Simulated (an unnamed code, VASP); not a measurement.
One calculation of Hf3WS2 (an interface model), two programs

```
CELL_PARAMETERS angstrom
3.13054 0.00000 0.00000
-1.56527 2.71113 0.00000
0.00000 0.00000 25.01534
ATOMIC_POSITIONS crystal
Hf 0.66667 0.33333 0.27983
Hf 0.33333 0.66667 0.37491
Hf 0.66667 0.33333 0.47554
S 0.66667 0.33333 0.58036
S 0.66667 0.33333 0.70732
W 0.00000 0.00000 0.64473
```

The cell was built by a generator and needn't be a form met in nature.

Alike in both runs: functional PBEsol; dispersion D4; k mesh 8 × 8 × 1; occupations methfessel-paxton of order 1, width 0.1 eV; no spin polarisation.

The unnamed code relaxed the structure, and its values are those at the end. VASP's run is a single point on that final structure, the one shown.

|  | VASP | unnamed code |
| --- | --- | --- |
| version | VASP 6.6.1 | unnamed code |
| potentials or method | VASP PAW PBE potentials, release 64 (Hf_pv, S, W_sv) | scalar-relativistic, plane waves, PAW |
| plane-wave cutoff (eV) | 520 | 420 |
| valence electrons in the cell | 56 | 104 |

VASP gave:

```
gap on the k mesh at the Fermi level (eV) : none
rms of the force components (eV/Å)        : 0.009
```

Q: Estimate the unnamed code's values.

A: gap on the k mesh at the Fermi level (eV): none; rms of the force components (eV/Å): 0.015.

A gap of «none» marks a metal or a gap that the smearing closes. With one functional, cell and mesh, what is left measures potentials, basis and numerics. The two sets of potentials don't hold the same shells in valence. The unnamed code warned: «structure_snapped_to_symmetry».

Caveats: the PAW data sets were made with another functional, which shifts forces and pressure a little (VASP). The runs have no spin-orbit coupling, so splittings on Hf, W are missing.

Time and hardware:

|  | unnamed code | VASP |
| --- | --- | --- |
| wall time | 21 s | not given |
| run on | 2 threads | 1 core |
| processor | Intel Xeon Platinum 8488C (Sapphire Rapids) | Intel Xeon Platinum 8259CL (Skylake/Cascade Lake) |
| launch command | `dft run input.yaml --threads 2 --pin off --max-ram 5120MiB --backend cpu --events-out ev --progress --plain --runs-dir out` | `mpirun -np 1 vasp_std > vasp.out` |

Each run was timed once on a host shared with other jobs, which can slow it. The unnamed code's time covers its whole relaxation, of 4 steps. The unnamed code was a development build. These times show the scale of the cost.
